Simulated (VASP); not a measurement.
These are PBEsol GGA, VASP's PBE PAW potentials (set 64) (plane waves; VASP) values and carry that method's errors.

VASP input:

### POSCAR
```
BAs
1.0
  3.4482539445   0.0000000000   0.0000000000
  0.0000000000   3.4482539445   0.0000000000
  0.0000000000   0.0000000000   4.7249218273
B As
2 2
Cartesian
  0.0000000000   0.0000000000   0.0000000000
  1.7241269722   1.7241269722   2.3624609137
  1.7241269722   0.0000000000   1.1812304568
  0.0000000000   1.7241269722   3.5436913705
```

File KPOINTS_OPT:
```
k-points along high-symmetry lines
15
Line-mode
Reciprocal
  0.000000   0.000000   0.000000 ! GAMMA
  0.500000   0.500000   0.000000 ! S

  0.000000   0.000000   0.000000 ! GAMMA
  0.000000   0.000000   0.500000 ! Z

  0.000000   0.000000   0.000000 ! GAMMA
  0.500000   0.000000   0.000000 ! X

  0.000000   0.000000   0.000000 ! GAMMA
  0.000000   0.500000   0.000000 ! Y

  0.000000   0.000000   0.000000 ! GAMMA
  0.500000   0.000000   0.500000 ! U

  0.000000   0.000000   0.000000 ! GAMMA
  0.000000   0.500000   0.500000 ! T

  0.500000   0.500000   0.000000 ! S
  0.500000   0.500000   0.500000 ! R

  0.000000   0.000000   0.500000 ! Z
  0.500000   0.500000   0.500000 ! R
```

INCAR:
```
# general
SYSTEM   =  BAs
PREC     =  Accurate
ENCUT    =  520   # plane-wave cut-off (eV)
LREAL    =  .False.
LASPH    =  .True.

# electronic loop
EDIFF    =  1E-6   # SCF stop (eV)
NELM     =  100   # most electronic steps
ALGO     =  Normal
LMAXMIX  =  4   # l cut-off of mixed one-centre charges

# smearing
ISMEAR   =  0   # Gaussian
SIGMA    =  0.05

# functional
GGA      =  PS

# ions
ISIF     =  2   # forces and stress, cell fixed

# output
LWAVE    =  .True.
LCHARG   =  .False.
LORBIT   =  11
```

### KPOINTS
```
Automatic mesh
0
Gamma
7 7 5
0 0 0
```

POTCAR, in this order: B As (PBE.64 set). Program: vasp_std.

Output of the run:

### OSZICAR
```
       N       E                     dE             d eps       ncg     rms          rms(c)
DAV:   1     0.467258432316E+02    0.46726E+02   -0.68996E+03   720   0.117E+03
DAV:   2    -0.218496000258E+02   -0.68575E+02   -0.62513E+02   996   0.175E+02
DAV:   3    -0.254162418456E+02   -0.35666E+01   -0.35282E+01   932   0.415E+01
DAV:   4    -0.254634504433E+02   -0.47209E-01   -0.47125E-01   916   0.461E+00
DAV:   5    -0.254643402866E+02   -0.88984E-03   -0.88963E-03   928   0.540E-01    0.654E+00
DAV:   6    -0.244987603394E+02    0.96558E+00   -0.18855E+00   864   0.808E+00    0.331E+00
DAV:   7    -0.243790647529E+02    0.11970E+00   -0.30957E-01  1028   0.337E+00    0.121E+00
DAV:   8    -0.243611658824E+02    0.17899E-01   -0.32008E-02   920   0.125E+00    0.155E-01
DAV:   9    -0.243613085730E+02   -0.14269E-03   -0.13624E-03   892   0.284E-01    0.652E-02
DAV:  10    -0.243614323518E+02   -0.12378E-03   -0.36523E-04   920   0.116E-01    0.248E-02
DAV:  11    -0.243614338431E+02   -0.14913E-05   -0.44875E-05   968   0.483E-02    0.128E-02
DAV:  12    -0.243614333355E+02    0.50758E-06   -0.31358E-06   860   0.124E-02
   1 F= -.24361433E+02 E0= -.24361433E+02  d E =-.430672E-11
       N       E                     dE             ncg
       N       E                     dE             ncg
       N       E                     dE             ncg
       N       E                     dE             ncg
```

OUTCAR:
```
------------------------ aborting loop because EDIFF is reached ----------------------------------------
  FORCE on cell =-STRESS in cart. coord.  units (eV):
  Direction    XX          YY          ZZ          XY          YZ          ZX
  --------------------------------------------------------------------------------------
  Total       -2.0720656     -2.0720656     -0.0166285      0.0000000      0.0000000      0.0000000
  in kB      -59.0909503    -59.0909503     -0.4742106      0.0000000      0.0000000      0.0000000
  external PRESSURE =     -39.5520371 kB  Pullay stress =       0.0000000 kB
  volume of cell :       56.18
      direct lattice vectors                 reciprocal lattice vectors
     3.448253944  0.000000000  0.000000000     0.290001843  0.000000000  0.000000000
     0.000000000  3.448253944  0.000000000     0.000000000  0.290001843  0.000000000
     0.000000000  0.000000000  4.724921827     0.000000000  0.000000000  0.211643713
  FREE ENERGIE OF THE ION-ELECTRON SYSTEM (eV)
  ---------------------------------------------------
  free  energy   TOTEN  =       -24.3614333355 eV

  energy  without entropy=      -24.3614333355  energy(sigma->0) =      -24.36143334

 total charge

# of ion       s       p       d       tot
------------------------------------------
    1        0.650   1.137   0.000   1.787
    2        0.650   1.137   0.000   1.787
    3        1.176   1.639   0.082   2.897
    4        1.176   1.639   0.082   2.897
--------------------------------------------------
tot          3.653   5.552   0.164   9.369
```
(Selected blocks of OUTCAR.)

The compound is BAs in the zinc blende structure. This cell is a film held at an in-plane strain of +2 % and +2 %.
